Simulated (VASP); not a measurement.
VASP runs on ZnCu2GeS4 (space group I-4) share one base input (PBE GGA, plane waves, VASP's PBE PAW potentials (set 64)) and change the settings named in each case.

**POSCAR**
```
ZnCu2GeS4
1
   -2.7011540000     2.7011540000     5.4107700000
    2.7011540000    -2.7011540000     5.4107700000
    2.7011540000     2.7011540000    -5.4107700000
Cu Zn Ge S
2 1 1 4
Direct
  0.0000000000   0.0000000000   0.0000000000
  0.7500000000   0.2500000000   0.5000000000
  0.2500000000   0.7500000000   0.5000000000
  0.5000000000   0.5000000000   0.0000000000
  0.6290000000   0.6280000000   0.5130000000
  0.1150000000   0.1160000000   0.4870000000
  0.3720000000   0.8850000000   0.0010000000
  0.8840000000   0.3710000000   0.9990000000
```

File KPOINTS:
```
Automatic
0
Gamma
  4 4 4
0 0 0
```

### INCAR
```
LREAL=.False.
ISIF=2
SIGMA=0.1   # width (eV)
SYSTEM=ZnCu2GeS4
NELM=100   # most electronic steps
ENCUT=300   # plane-wave cut-off (eV)
GGA=PE   # PBE
ISMEAR=-1   # Fermi-Dirac
LCHARG=.False.
PREC=Accurate
LWAVE=.False.
LASPH=.True.   # aspherical one-centre terms
LMAXMIX=4   # l cut-off of mixed one-centre charges
EDIFF=1E-6
ALGO=Normal
```

POTCAR, in this order: Cu Zn Ge_d S (PBE.64 set). Program: vasp_std.

```json
[
 {"change": "base run", "E(σ→0) (eV/atom)": "-4.1255", "pressure (GPa)": "-2.74", "−TS (eV)": "-0.0257"},
 {"change": "GGA removed, POTCAR Cu Zn Ge_d S (LDA.64 set)", "E(σ→0) (eV/atom)": "-4.8236", "pressure (GPa)": "-8.68", "−TS (eV)": "-0.0268"},
 {"change": "GGA_COMPAT = .FALSE., LNONCOLLINEAR = .TRUE., LSORBIT = .TRUE., MAGMOM = 0.0 0.0 0.0 0.0 0.0 0.0 0.0 0.0 0.0 0.0 0.0 0.0 0.0 0.0 0.0 0.0 0.0 0.0 0.0 0.0 0.0 0.0 0.0 0.0, program vasp_ncl", "E(σ→0) (eV/atom)": "-4.1288", "pressure (GPa)": "-2.74", "−TS (eV)": "…"},
 {"change": "KPOINTS 6×6×6 Γ-centred mesh", "E(σ→0) (eV/atom)": "-4.1262", "pressure (GPa)": "-2.82", "−TS (eV)": "-0.0195"},
 {"change": "LDAU = .TRUE., LDAUJ = 0 0 0 0, LDAUL = -1 2 -1 -1, LDAUTYPE = 2, LDAUU = 0 7.0 0 0", "E(σ→0) (eV/atom)": "-4.0697", "pressure (GPa)": "-3.58", "−TS (eV)": "-0.0241"}
]
```

**Question.** Complete the blanks.

**Answer.** 
- GGA_COMPAT = .FALSE., LNONCOLLINEAR = .TRUE., LSORBIT = .TRUE., MAGMOM = 0.0 0.0 0.0 0.0 0.0 0.0 0.0 0.0 0.0 0.0 0.0 0.0 0.0 0.0 0.0 0.0 0.0 0.0 0.0 0.0 0.0 0.0 0.0 0.0, program vasp_ncl, −TS (eV): -0.0260

Energies of different potentials or functionals have different zeros.  At 300 eV the pressure can carry a Pulay error.

Left out are runs that ran out of time, are held back, or changed the cell or the kind of run, fixed moments of cells without a moment, rows past the twelfth, gaps on odd meshes, pressures of charged cells and columns that move by less than the noise.

The structure was generated: ZnCu2GeS4 was put into an ordered model structure, which need not be its known phase. The cell was not relaxed at this level, its lattice was scaled by up to 2.5 %.
